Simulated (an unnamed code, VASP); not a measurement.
# WS2 (armchair WS2 ribbon N=9 bare edges): VASP beside the unnamed code, part 3 of 3

Wanted: the spread between two codes on one cell, functional and k mesh. Of the first pair: The structure shown is the start of the unnamed-code relaxation below; VASP solves that cell, so the two are compared at the walk's first step.

VASP 6.6.1 and the unnamed code.

So far. Step 4 (Side by side): The forces differ by 39 meV/Å r.m.s., which is 9.0 % of the r.m.s. force of 0.434 eV/Å (both taken over all components). Moments aren't recorded for both runs of this pair, so they may hold unlike magnetic states. Step 5 (unnamed code: relaxation, PBE): This is the run of step 2 again, met here at its other cell.

### 6. VASP: single point, PBE, relaxed atoms in a fixed cell, pair 2

Level of this step: PBE, zero-moment start; plane waves and PAW (W, S) (VASP).

The same cell, functional, mesh and smearing now go to VASP, with its own data sets.

The input, INCAR:

```
SYSTEM = WS2
PREC = Accurate
ENCUT = 600
EDIFF = 1E-06
NELM = 200
ISMEAR = -1
SIGMA = 0.05
LREAL = .FALSE.
ALGO = Normal
GGA = PE
NBANDS = 100
ISPIN = 2
MAGMOM = -0 0 -0 0 -0 0 -0 -0 0 0 0 -0 -0 0 0 -0 -0 0 0 0 0 0 0 0 0 0 0
LASPH = .TRUE.
LMAXMIX = 4
LORBIT = 11
LWAVE = .FALSE.
LCHARG = .FALSE.
ISIF = 2
GGA_COMPAT = .FALSE.
KPAR = 4
```

The input, POSCAR:

```
WS2
1.0
   19.7200000000      0.0000000000      0.0000000000
    0.0000000000     10.1400000000      0.0000000000
    0.0000000000      0.0000000000      5.8112831042
W S
9 18
Direct
    0.1957891093      0.5000000000      0.0484480090
    0.3395654102      0.5000000000      0.9907747414
    0.5000000000      0.5000000000      0.0033955269
    0.6604345898      0.5000000000      0.9907747414
    0.8042108907      0.5000000000      0.0484480090
    0.2552715724      0.5000000000      0.5132259768
    0.4206146309      0.5000000000      0.5027913345
    0.5793853691      0.5000000000      0.5027913345
    0.7447284276      0.5000000000      0.5132259768
    0.1775421344      0.6571570782      0.3212409262
    0.1775421344      0.3428429218      0.3212409262
    0.3382873278      0.6479184286      0.3313419165
    0.3382873278      0.3520815714      0.3313419165
    0.5000000000      0.6533037998      0.3327142896
    0.5000000000      0.3466962002      0.3327142896
    0.6617126722      0.6479184286      0.3313419165
    0.6617126722      0.3520815714      0.3313419165
    0.8224578656      0.6571570782      0.3212409262
    0.8224578656      0.3428429218      0.3212409262
    0.2604381564      0.6584975301      0.8210182113
    0.2604381564      0.3415024699      0.8210182113
    0.4205507505      0.6531950083      0.8315728881
    0.4205507505      0.3468049917      0.8315728881
    0.5794492495      0.6531950083      0.8315728881
    0.5794492495      0.3468049917      0.8315728881
    0.7395618436      0.6584975301      0.8210182113
    0.7395618436      0.3415024699      0.8210182113
```

The input, KPOINTS:

```
Automatic mesh
0
Gamma
1 1 11
0 0 0
```

PAW data sets: W and S (PBE family, release 64).

Run with:

```console
$ mpirun -np 4 vasp_std
```

Log:

```text
[banner, memory and clock lines left out]
running    4 mpi-ranks, on    1 nodes
[...]
[... a notice as in an earlier step ...]

 LDA part: xc-table for (Slater+PW92), standard interpolation
 POSCAR, INCAR and KPOINTS ok, starting setup
[...]
entering main loop
       N       E                     dE             d eps       ncg     rms          rms(c)
DAV:   1     0.119795769925E+04    0.11980E+04   -0.65216E+04  2400   0.144E+03
DAV:   2    -0.454755627804E+02   -0.12434E+04   -0.12037E+04  3552   0.265E+02
DAV:   3    -0.213795160949E+03   -0.16832E+03   -0.16644E+03  2784   0.104E+02
DAV:   4    -0.220512761649E+03   -0.67176E+01   -0.66732E+01  3264   0.223E+01
[...]
DAV:  26    -0.204168616276E+03   -0.18163E-05   -0.16628E-07  1632   0.874E-04    0.176E-03
DAV:  27    -0.204168617863E+03   -0.15863E-05   -0.30075E-07  1832   0.939E-04    0.102E-03
DAV:  28    -0.204168618036E+03   -0.17336E-06   -0.72190E-08  1632   0.543E-04
   1 F= -.20416862E+03 E0= -.20416265E+03  d E =-.119305E-01  mag=     0.0000
```

Parts of OUTCAR (step 6):

```text
  Total       -2.1611108     -1.4077303    -31.3067426      0.0000000      0.0000000      0.0000000
  in kB       -2.9796875     -1.9409446    -43.1649822      0.0000000      0.0000000      0.0000000
  external PRESSURE =     -16.0285381 kB  Pullay stress =       0.0000000 kB

 POSITION                                       TOTAL-FORCE (eV/Angst)
 -----------------------------------------------------------------------------------
      3.86096      5.07000      0.28155         0.109739      0.000000      0.020146
      6.69623      5.07000      5.75767        -0.038237      0.000000     -0.003952
      9.86000      5.07000      0.01973         0.000000      0.000000     -0.004278
     13.02377      5.07000      5.75767         0.038237      0.000000     -0.003952
     15.85904      5.07000      0.28155        -0.109739      0.000000      0.020146
      5.03396      5.07000      2.98250         0.023280      0.000000     -0.013402
      8.29452      5.07000      2.92186         0.007059      0.000000      0.000481
     11.42548      5.07000      2.92186        -0.007059      0.000000      0.000481
     14.68604      5.07000      2.98250        -0.023280      0.000000     -0.013402
      3.50113      6.66357      1.86682         0.032457     -0.036274     -0.004070
      3.50113      3.47643      1.86682         0.032457      0.036274     -0.004070
      6.67103      6.56989      1.92552        -0.009447     -0.074361      0.001262
      6.67103      3.57011      1.92552        -0.009447      0.074361      0.001262
      9.86000      6.62450      1.93350         0.000000     -0.068578      0.001871
[...]
-----------------------------------------------------------------------------------
    total drift:                                0.000000     -0.000000      0.000837

  FREE ENERGIE OF THE ION-ELECTRON SYSTEM (eV)
  ---------------------------------------------------
  free  energy   TOTEN  =      -204.1686180360 eV

  energy  without entropy=     -204.1566875157  energy(sigma->0) =     -204.16265278

 magnetization (x)
# of ion       s       p       d       tot
------------------------------------------
    1        0.000   0.000   0.000   0.000
    2       -0.000   0.000   0.000   0.000
    3       -0.000  -0.000  -0.000  -0.000
    4       -0.000   0.000   0.000   0.000
    5        0.000   0.000   0.000   0.000
    6        0.000  -0.000  -0.000  -0.000
    7       -0.000   0.000  -0.000  -0.000
    8       -0.000   0.000  -0.000  -0.000
    9        0.000  -0.000  -0.000  -0.000
   10       -0.000  -0.000   0.000  -0.000
   11       -0.000  -0.000   0.000  -0.000
   12       -0.000  -0.000   0.000  -0.000
   13       -0.000  -0.000   0.000  -0.000
[...]
--------------------------------------------------
tot         -0.000  -0.000  -0.000  -0.000

[... 1 part as in an earlier step ...]

[... 2 further parts left out ...]
[key lines of the parts left out:]
E-fermi :  -0.3956
```

### 7. Side by side

What differs besides the data sets and the points named for the pairs above, as far as they apply: the data sets hold 234 valence electrons in the unnamed code (on its default PAW (the set named soft_2) files) and 162 in VASP; the cutoff is 420 eV in the unnamed code and 600 eV in VASP. Total energies have different zeros and are not compared.

Compared:

| quantity | unnamed code | VASP | difference |
| --- | --- | --- | --- |
| pressure (GPa) | -1.33 | -1.60 | +0.28 |

Forces on 7 of the 27 atoms, those with the largest forces and the largest differences (eV/Å; atoms numbered as in POSCAR):

```
atom        unnamed x, y, z           VASP x, y, z
  W1  -0.001, 0.000, -0.001    0.110, 0.000, 0.020
  W5   0.001, 0.000, -0.001   -0.110, 0.000, 0.020
 S12    0.000, 0.003, 0.004  -0.009, -0.074, 0.001
 S13   0.000, -0.003, 0.004   -0.009, 0.074, 0.001
 S15   0.000, -0.003, 0.000    0.000, 0.069, 0.002
 S16    0.000, 0.003, 0.004   0.009, -0.074, 0.001
 S17   0.000, -0.003, 0.004    0.009, 0.074, 0.001
```

The forces differ by 36 meV/Å r.m.s., where the r.m.s. force is 0.002 eV/Å in the unnamed code and 0.036 eV/Å in VASP: the atoms lie near their places of rest in the unnamed code, so a percentage would say little (all taken over all components).

### 8. Results

| Item | Value |
| --- | --- |
| r.m.s. force difference (single point, PBE, start cell, pair 1) | 9.0 % of the r.m.s. force |
| r.m.s. force difference (single point, PBE, relaxed atoms in a fixed cell, pair 2) | 36 meV/Å |

In words: The r.m.s. force difference is 9.0 % of the r.m.s. force (single point, PBE, start cell, pair 1), beyond the 3 % picked in this series as the mark of a large difference. The data sets hold unlike numbers of valence electrons (234 in the unnamed code and 162 in VASP), so part of the differences may come from the potentials. What causes the difference of the single point, PBE, start cell, pair 1 pair stays open here. What causes the difference of the single point, PBE, relaxed atoms in a fixed cell, pair 2 pair stays open here. How closely two codes agree says nothing of how well the functional describes the real material.

[Lines on the potential files, build, host, timing and source positions are cut from VASP's logs without a mark.]

[Logs are printed without paths, hosts, clocks, repeated set-up lines and the standing remarks that a program may print on its own settings, such as how far it seeks lower states.]

[Hosts, paths, dates, database ids (printed as entryN), source tags and the programs' standing remarks are cut or masked in the printed files.]

[VASP runs that did not converge can be left out without a line of their own.]
